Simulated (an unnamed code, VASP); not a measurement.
## MoS2: VASP beside the unnamed code

Wanted: the spread between two codes on one cell, functional and k mesh. The cell is taken from a series of runs on this material, whose earlier steps may have relaxed, scaled, displaced or heated it; both programs get it as it stands.

Main program and level: unnamed code; plane waves, with VASP 6.6.1 beside it; PBEsol.

## Step 1: The starting structure

The cell holds 3 atoms: 1 Mo and 2 S. Cell: a = 3.019 Å, b = 3.019 Å, c = 29.504 Å, α = 90.0°, β = 90.0°, γ = 120.0°. Vacuum lies along c.

As a file:

```xyz
3
Lattice="3.0187 0.0000 0.0000 -1.5093 2.6143 0.0000 0.0000 0.0000 29.5040" Properties=species:S:1:pos:R:3
Mo    0.0000    0.0000   10.0000
S     0.0000    1.7428   11.6501
S     1.5093    0.8714    8.3499
```

## Step 2: VASP: zone-centre phonons, PBEsol, pair 1

Second derivatives magnify differences that forces hide, and they need a tight electronic threshold.

Lines of VASP's logs that name or quote its potential files are left out.

Contents of INCAR:

```
SYSTEM = MoS2
PREC = Accurate
ENCUT = 500
EDIFF = 1E-08
NELM = 120
ISMEAR = 1
SIGMA = 0.2
LREAL = .FALSE.
ALGO = Normal
GGA = PS
NBANDS = 19
LASPH = .TRUE.
LORBIT = 11
LWAVE = .FALSE.
LCHARG = .FALSE.
ISIF = 2
IBRION = 8
GGA_COMPAT = .FALSE.
NELMDL = -8
KPAR = 2
```

Contents of POSCAR:

```
MoS2
1.0
    3.0186784053      0.0000000000      0.0000000000
   -1.5093392026      2.6142521848      0.0000000000
    0.0000000000      0.0000000000     29.5040000000
Mo S
1 2
Direct
    0.0000000000      0.0000000000      0.3389370933
    0.3333333333      0.6666666667      0.3948655173
    0.6666666667      0.3333333333      0.2830086693
```

Contents of KPOINTS:

```
Automatic mesh
0
Gamma
15 15 1
0 0 0
```

PAW data sets: Mo_sv and S (PBE family, release 64).

The run is started by

```bash
mpirun -np 2 vasp_std
```

Numbers of over 12 decimals in the logs are rounded to 6 here.

What it wrote:

```text
[banner, memory and clock lines left out]
running    2 mpi-ranks, on    1 nodes
 distrk:  each k-point on    1 cores,    2 groups
 distr:  one band on    1 cores,    1 groups

 POSCAR found type information on POSCAR MoS
 POSCAR found :  2 types and       3 ions
|                                                                             |
|               ----> ADVICE to this user running VASP <----                  |
|                                                                             |
|     You enforced a specific xc type in the INCAR file but a different       |
|     [... a line on the potential file left out ...]
|     I HOPE YOU KNOW WHAT YOU ARE DOING!                                     |
|                                                                             |

 LDA part: xc-table for (Slater+PW92), standard interpolation
 POSCAR, INCAR and KPOINTS ok, starting setup
 FFT: planning ... GRIDC
 FFT: planning ... GRID_SOFT
 FFT: planning ... GRID
 WAVECAR not read
 entering main loop
       N       E                     dE             d eps       ncg     rms          rms(c)
DAV:   1     0.153867418467E+03    0.15387E+03   -0.13008E+04  1450   0.102E+03
DAV:   2    -0.117301915999E+02   -0.16560E+03   -0.16216E+03  1435   0.221E+02
DAV:   3    -0.236967763260E+02   -0.11967E+02   -0.11906E+02  1353   0.561E+01
DAV:   4    -0.238654328541E+02   -0.16866E+00   -0.16701E+00  1420   0.728E+00
DAV:   5    -0.238687340829E+02   -0.33012E-02   -0.33004E-02  1390   0.988E-01
DAV:   6    -0.238688495108E+02   -0.11543E-03   -0.11543E-03  1387   0.168E-01
DAV:   7    -0.238688544487E+02   -0.49379E-05   -0.49374E-05  1425   0.304E-02
DAV:   8    -0.238688547081E+02   -0.25942E-06   -0.25972E-06  1417   0.647E-03    0.266E+01
DAV:   9    -0.230444221796E+02    0.82443E+00   -0.12603E+01  1101   0.201E+01    0.974E+00
DAV:  10    -0.230566539686E+02   -0.12232E-01   -0.11420E+01  1108   0.172E+01    0.753E+00
DAV:  11    -0.225106492511E+02    0.54600E+00   -0.33034E+00  1076   0.942E+00    0.182E+00
DAV:  12    -0.225169108558E+02   -0.62616E-02   -0.88140E-02  1193   0.180E+00    0.107E+00
DAV:  13    -0.225086954770E+02    0.82154E-02   -0.38541E-02  1156   0.114E+00    0.221E-01
DAV:  14    -0.225083842003E+02    0.31128E-03   -0.15973E-03  1325   0.242E-01    0.784E-02
[...]
DAV:  23    -0.225089173107E+02   -0.82409E-05   -0.16855E-07  1154   0.138E-03    0.327E-04
DAV:  24    -0.225089243800E+02   -0.70692E-05   -0.17006E-07  1137   0.108E-03    0.359E-04
DAV:  25    -0.225089268317E+02   -0.24518E-05   -0.43340E-08  1203   0.624E-04    0.456E-04
DAV:  26    -0.225089282942E+02   -0.14625E-05   -0.25544E-08  1098   0.473E-04    0.141E-04
DAV:  27    -0.225089286009E+02   -0.30663E-06   -0.12180E-09   963   0.158E-04    0.119E-04
DAV:  28    -0.225089287089E+02   -0.10799E-06   -0.71081E-11   826   0.818E-05    0.571E-05
DAV:  29    -0.225089287368E+02   -0.27909E-07    0.33689E-10   818   0.728E-05    0.276E-05
DAV:  30    -0.225089287439E+02   -0.70913E-08    0.52495E-10   740   0.299E-05
   1 F= -.22508929E+02 E0= -.22509430E+02  d E =0.150308E-02
 Linear response reoptimize wavefunctions to high precision
DAV:   1    -0.225089287442E+02   -0.33469E-09    0.56970E-10   749   0.110E-05
DAV:   2    -0.225089287442E+02   -0.20009E-10    0.57936E-10   687   0.415E-06
 Linear response DOF=           4
 Linear response progress:
  Degree of freedom:   1/  4
       N       E                     dE             d eps       ncg     rms          rms(c)
RMM:   1    -0.760215373636E+00   -0.76022E+00    0.36290E+00  2638   0.206E+01
RMM:   2    -0.557342477551E+00    0.20287E+00   -0.27675E-01  3672   0.367E+00    0.137E-01
RMM:   3    -0.556681871849E+00    0.66061E-03   -0.65039E-03  4859   0.515E-01    0.696E-02
RMM:   4    -0.555642128999E+00    0.10397E-02   -0.69672E-04  5373   0.168E-01    0.273E-02
RMM:   5    -0.555418166683E+00    0.22396E-03   -0.11025E-04  5632   0.538E-02    0.661E-03
RMM:   6    -0.555453645513E+00   -0.35479E-04   -0.17103E-05  5239   0.185E-02    0.335E-03
RMM:   7    -0.555469270590E+00   -0.15625E-04   -0.13597E-05  5286   0.824E-03    0.152E-03
RMM:   8    -0.555497620720E+00   -0.28350E-04   -0.32565E-06  4926   0.453E-03    0.552E-04
RMM:   9    -0.555493224094E+00    0.43966E-05   -0.29775E-06  5195   0.211E-03    0.118E-04
RMM:  10    -0.555494231427E+00   -0.10073E-05   -0.11409E-06  5696   0.101E-03    0.600E-05
RMM:  11    -0.555495691414E+00   -0.14600E-05   -0.60460E-07  5297   0.573E-04    0.126E-05
RMM:  12    -0.555495742810E+00   -0.51396E-07   -0.40337E-07  5917   0.302E-04    0.158E-05
RMM:  13    -0.555496131627E+00   -0.38882E-06   -0.11810E-07  5264   0.190E-04    0.728E-06
RMM:  14    -0.555496407686E+00   -0.27606E-06   -0.28449E-07  5529   0.119E-04    0.254E-06
RMM:  15    -0.555496419520E+00   -0.11834E-07   -0.72750E-09  5788   0.673E-05    0.159E-06
RMM:  16    -0.555496475518E+00   -0.55998E-07   -0.16376E-08  5506   0.442E-05    0.434E-07
RMM:  17    -0.555496490158E+00   -0.14640E-07   -0.38323E-08  5506   0.293E-05    0.523E-07
RMM:  18    -0.555496512553E+00   -0.22394E-07   -0.33617E-08  5110   0.215E-05    0.213E-07
RMM:  19    -0.555496522709E+00   -0.10157E-07   -0.85373E-09  4688   0.162E-05    0.852E-08
 first order change of Fermi-energy   0.36805E-03
 force on displaced ion       1 direction 1 : -10.164   0.000   0.000
 Linear response progress:
  Degree of freedom:   2/  4
       N       E                     dE             d eps       ncg     rms          rms(c)
RMM:   1    -0.981849132293E+00   -0.98185E+00    0.43058E+00  1095   0.212E+01
RMM:   2    -0.783130939501E+00    0.19872E+00   -0.29842E-01  1564   0.360E+00    0.203E-01
RMM:   3    -0.782008382464E+00    0.11226E-02   -0.79168E-03  1988   0.550E-01    0.129E-01
RMM:   4    -0.781042057875E+00    0.96632E-03   -0.10138E-03  2261   0.180E-01    0.692E-02
RMM:   5    -0.780631445810E+00    0.41061E-03   -0.12241E-04  2064   0.624E-02    0.233E-02
RMM:   6    -0.780669682891E+00   -0.38237E-04   -0.53455E-05  2159   0.275E-02    0.510E-03
RMM:   7    -0.780706077555E+00   -0.36395E-04   -0.60861E-06  2037   0.105E-02    0.160E-03
RMM:   8    -0.780714239048E+00   -0.81615E-05   -0.33369E-06  2159   0.387E-03    0.103E-03
RMM:   9    -0.780729083233E+00   -0.14844E-04   -0.13915E-06  2051   0.265E-03    0.396E-04
RMM:  10    -0.780724975231E+00    0.41080E-05   -0.10414E-06  2037   0.115E-03    0.234E-04
RMM:  11    -0.780725405345E+00   -0.43011E-06   -0.56822E-07  2134   0.559E-04    0.126E-04
RMM:  12    -0.780726054766E+00   -0.64942E-06   -0.15068E-07  1977   0.438E-04    0.503E-05
RMM:  13    -0.780725488744E+00    0.56602E-06   -0.40011E-08  1945   0.299E-04    0.374E-05
RMM:  14    -0.780725980393E+00   -0.49165E-06   -0.23843E-07  2032   0.223E-04    0.288E-05
RMM:  15    -0.780725898023E+00    0.82369E-07   -0.15160E-08  2047   0.138E-04    0.276E-05
RMM:  16    -0.780725888410E+00    0.96134E-08   -0.59015E-08  2073   0.648E-05    0.806E-06
 first order change of Fermi-energy  -0.13463E-02
 force on displaced ion       1 direction 3 :   0.000   0.000 -22.983
 Linear response progress:
  Degree of freedom:   3/  4
       N       E                     dE             d eps       ncg     rms          rms(c)
RMM:   1    -0.999054563688E-01   -0.99905E-01   -0.12153E-01 10572   0.172E+00
RMM:   2    -0.874991363082E-01    0.12406E-01   -0.11104E-02  7110   0.538E-01    0.111E-01
RMM:   3    -0.878934281320E-01   -0.39429E-03   -0.56729E-04  7191   0.120E-01    0.625E-02
RMM:   4    -0.881758079261E-01   -0.28238E-03   -0.98211E-05  7437   0.494E-02    0.120E-02
RMM:   5    -0.881564276147E-01    0.19380E-04   -0.36615E-06  7801   0.111E-02    0.549E-03
RMM:   6    -0.881341085073E-01    0.22319E-04    0.45056E-07  7716   0.403E-03    0.175E-03
RMM:   7    -0.881441766454E-01   -0.10068E-04    0.15308E-08  7241   0.152E-03    0.752E-04
RMM:   8    -0.881453722049E-01   -0.11956E-05    0.77300E-08  7604   0.587E-04    0.300E-04
RMM:   9    -0.881450597599E-01    0.31244E-06    0.19898E-08  8220   0.160E-04    0.107E-04
RMM:  10    -0.881447022068E-01    0.35755E-06   -0.26792E-08  7698   0.625E-05    0.238E-05
RMM:  11    -0.881446726333E-01    0.29573E-07   -0.28067E-08  8359   0.307E-05    0.515E-06
RMM:  12    -0.881446903252E-01   -0.17692E-07   -0.74746E-09  8017   0.135E-05    0.299E-06
RMM:  13    -0.881447057132E-01   -0.15388E-07    0.53477E-09  7763   0.112E-05    0.820E-07
RMM:  14    -0.881447004240E-01    0.52891E-08    0.56176E-09  6729   0.876E-06    0.390E-07
 first order change of Fermi-energy   0.17525E-03
 force on displaced ion       2 direction 1 :  -6.822   0.001   0.000
 Linear response progress:
  Degree of freedom:   4/  4
       N       E                     dE             d eps       ncg     rms          rms(c)
RMM:   1    -0.183169995256E+00   -0.18317E+00   -0.13124E-01  2577   0.192E+00
RMM:   2    -0.164393372596E+00    0.18777E-01   -0.14733E-02  1707   0.625E-01    0.394E-01
RMM:   3    -0.164546484361E+00   -0.15311E-03   -0.98931E-04  1646   0.184E-01    0.283E-01
RMM:   4    -0.164920406192E+00   -0.37392E-03   -0.75891E-04  1605   0.158E-01    0.885E-02
RMM:   5    -0.164698393459E+00    0.22201E-03   -0.38539E-04  1584   0.115E-01    0.391E-02
RMM:   6    -0.164704250546E+00   -0.58571E-05   -0.18780E-05  1695   0.275E-02    0.811E-03
RMM:   7    -0.164701157511E+00    0.30930E-05   -0.17501E-06  1826   0.772E-03    0.459E-03
RMM:   8    -0.164702451983E+00   -0.12945E-05   -0.16324E-07  1792   0.172E-03    0.230E-03
RMM:   9    -0.164706201423E+00   -0.37494E-05   -0.22019E-08  1761   0.976E-04    0.755E-04
RMM:  10    -0.164707524436E+00   -0.13230E-05    0.62348E-09  1817   0.392E-04    0.282E-04
RMM:  11    -0.164708322556E+00   -0.79812E-06    0.16475E-08  1712   0.261E-04    0.111E-04
RMM:  12    -0.164708916956E+00   -0.59440E-06   -0.60893E-09  1744   0.110E-04    0.665E-05
RMM:  13    -0.164710374875E+00   -0.14579E-05   -0.22207E-08  1871   0.187E-04    0.623E-05
RMM:  14    -0.164710457527E+00   -0.82653E-07   -0.10675E-07  1777   0.583E-05    0.270E-05
RMM:  15    -0.164710685095E+00   -0.22757E-06   -0.64393E-08  1930   0.829E-05    0.199E-05
RMM:  16    -0.164710710832E+00   -0.25738E-07   -0.10429E-07  1845   0.344E-05    0.126E-05
RMM:  17    -0.164710696848E+00    0.13984E-07   -0.34857E-08  1895   0.315E-05    0.337E-06
RMM:  18    -0.164710689329E+00    0.75192E-08   -0.23762E-08  1926   0.269E-05    0.415E-06
 first order change of Fermi-energy  -0.82908E+00
 force on displaced ion       2 direction 3 :  -0.000   0.000 -14.622
 Linear response finished
```

Parts of OUTCAR (step 2):

```text
ion  position               nearest neighbor table
   1  0.000  0.000  0.339-   3 2.40   2 2.40   3 2.40   2 2.40   3 2.40   2 2.40
   2  0.333  0.667  0.395-   1 2.40   1 2.40   1 2.40
   3  0.667  0.333  0.283-   1 2.40   1 2.40   1 2.40

  LATTYP: Found a hexagonal cell.
 ALAT       =     3.0186784053
 C/A-ratio  =     9.7738135829

 Subroutine GETGRP returns: Found 12 space group operations
 (whereof  6 operations were pure point group operations)

The static configuration has the point symmetry C_3v.
 The point group associated with its full space group is D_3d.

 Found     27 irreducible k-points:

   k-points           NKPTS =     27   k-points in BZ     NKDIM =     27   number of bands    NBANDS=     19

   dimension x,y,z NGX =    24 NGY =   24 NGZ =  216
   dimension x,y,z NGXF=    48 NGYF=   48 NGZF=  432

   ENCUT  =  500.0 eV  36.75 Ry    6.06 a.u.   5.50  5.50 53.79*2*pi/ulx,y,z

   NELECT =      26.0000    total number of electrons

 k-points in reciprocal lattice and weights: Automatic mesh
   0.00000000  0.00000000  0.00000000       0.004
   0.06666667  0.00000000  0.00000000       0.027
   0.13333333  0.00000000  0.00000000       0.027
   0.20000000  0.00000000  0.00000000       0.027
   0.26666667  0.00000000  0.00000000       0.027
   0.33333333  0.00000000  0.00000000       0.027
   0.40000000  0.00000000  0.00000000       0.027
   0.46666667  0.00000000  0.00000000       0.027
   0.06666667  0.06666667  0.00000000       0.027
[...]
0.33333333  0.26666667  0.00000000       0.053
   0.33333333  0.33333333  0.00000000       0.009

 average (electrostatic) potential at core
       1 -84.1899       2 -94.3309       3 -94.3309

  Total        2.1210668      2.1210668     -0.0178572      0.0000000      0.0000000      0.0000000
  in kB       14.5955241     14.5955241     -0.1228793      0.0000000      0.0000000      0.0000000
  external PRESSURE =       9.6893896 kB  Pullay stress =       0.0000000 kB

  energy-cutoff  :      500.00
  volume of cell :      232.83
      direct lattice vectors                 reciprocal lattice vectors
     3.018678405  0.000000000  0.000000000     0.331270797  0.191259284  0.000000000
    -1.509339203  2.614252185  0.000000000     0.000000000  0.382518567  0.000000000
     0.000000000  0.000000000 29.504000000     0.000000000  0.000000000  0.033893709

 POSITION                                       TOTAL-FORCE (eV/Angst)
 -----------------------------------------------------------------------------------
      0.00000      0.00000     10.00000        -0.000000     -0.000000     -0.000000
     -0.00000      1.74283     11.65011        -0.000000      0.000000      0.001652
      1.50934      0.87142      8.34989         0.000000     -0.000000     -0.001652
 -----------------------------------------------------------------------------------
    total drift:                               -0.000000     -0.000000      0.000015

 Eigenvectors and eigenvalues of the dynamical matrix
 ----------------------------------------------------

   1 f  =   12.084101 THz    75.926643 2PiTHz  403.082209 cm-1    49.975802 meV
             X         Y         Z           dx          dy          dz
      0.000000  0.000000 10.000000     0.000000   -0.000000   -0.633201
     -0.000000  1.742835 11.650112     0.000000   -0.000000    0.547292
      1.509339  0.871417  8.349888    -0.000000    0.000000    0.547292

   2 f  =   11.636712 THz    73.115615 2PiTHz  388.158916 cm-1    48.125550 meV
             X         Y         Z           dx          dy          dz
      0.000000  0.000000 10.000000     0.000000   -0.000000    0.000000
     -0.000000  1.742835 11.650112     0.000000   -0.000000    0.707107
      1.509339  0.871417  8.349888    -0.000000   -0.000000   -0.707107

   3 f  =    8.071286 THz    50.713384 2PiTHz  269.229115 cm-1    33.380141 meV
             X         Y         Z           dx          dy          dz
      0.000000  0.000000 10.000000    -0.000000    0.000000    0.000000
     -0.000000  1.742835 11.650112     0.646414    0.286617   -0.000000
      1.509339  0.871417  8.349888    -0.646414   -0.286617    0.000000

   4 f  =    8.071286 THz    50.713384 2PiTHz  269.229115 cm-1    33.380141 meV
             X         Y         Z           dx          dy          dz
      0.000000  0.000000 10.000000     0.000000    0.000000    0.000000
     -0.000000  1.742835 11.650112    -0.286617    0.646414    0.000000
      1.509339  0.871417  8.349888     0.286617   -0.646414    0.000000

   5 f  =    8.046278 THz    50.556257 2PiTHz  268.394952 cm-1    33.276718 meV
             X         Y         Z           dx          dy          dz
      0.000000  0.000000 10.000000    -0.578124   -0.256341   -0.000000
     -0.000000  1.742835 11.650112     0.500735    0.222027    0.000000
      1.509339  0.871417  8.349888     0.500735    0.222027   -0.000000

   6 f  =    8.046278 THz    50.556257 2PiTHz  268.394952 cm-1    33.276718 meV
             X         Y         Z           dx          dy          dz
      0.000000  0.000000 10.000000     0.256341   -0.578124   -0.000000
     -0.000000  1.742835 11.650112    -0.222027    0.500735   -0.000000
      1.509339  0.871417  8.349888    -0.222027    0.500735   -0.000000

   7 f/i=    0.003678 THz     0.023110 2PiTHz    0.122685 cm-1     0.015211 meV
             X         Y         Z           dx          dy          dz
      0.000000  0.000000 10.000000     0.000000    0.000000   -0.773988
     -0.000000  1.742835 11.650112     0.000000    0.000000   -0.447740
      1.509339  0.871417  8.349888     0.000000    0.000000   -0.447740

   8 f/i=    0.005805 THz     0.036473 2PiTHz    0.193629 cm-1     0.024007 meV
             X         Y         Z           dx          dy          dz
      0.000000  0.000000 10.000000     0.260116    0.729659    0.000000
     -0.000000  1.742835 11.650112     0.150158    0.421214    0.000000
      1.509339  0.871417  8.349888     0.150158    0.421214    0.000000

   9 f/i=    0.005805 THz     0.036473 2PiTHz    0.193629 cm-1     0.024007 meV
             X         Y         Z           dx          dy          dz
      0.000000  0.000000 10.000000    -0.729659    0.260116    0.000000
     -0.000000  1.742835 11.650112    -0.421214    0.150158    0.000000
      1.509339  0.871417  8.349888    -0.421214    0.150158    0.000000

 ELASTIC MODULI CONTR FROM IONIC RELAXATION (kBar)
 Direction    XX          YY          ZZ          XY          YZ          ZX
 --------------------------------------------------------------------------------
 XX        -146.3913    -59.0935   -261.3871     -0.0000    119.1798      0.0000
 YY         -59.0935   -146.3913   -261.3871     -0.0000   -119.1798     -0.0000
 ZZ        -261.3871   -261.3871   -664.9955     -0.0000      0.0000      0.0000
 XY          -0.0000     -0.0000     -0.0000    -43.6489     -0.0000    109.8564
 YZ         119.1798   -119.1798      0.0000     -0.0000   -325.4111     -0.0000
 ZX           0.0000     -0.0000      0.0000    109.8564     -0.0000   -276.4886
 --------------------------------------------------------------------------------
```

This run has no spin polarisation, so a moment on Mo, if there is one, isn't seen.

(Part 1 of 2 ends here.)

[Lines on the potential files, build, host, timing and source positions are cut from VASP's logs without a mark.]

[Logs are printed without paths, hosts, clocks, repeated set-up lines and the standing remarks that a program may print on its own settings, such as how far it seeks lower states.]

[Hosts, paths, dates, database ids (printed as entryN), source tags and the programs' standing remarks are cut or masked in the printed files.]

[VASP runs that did not converge can be left out without a line of their own.]
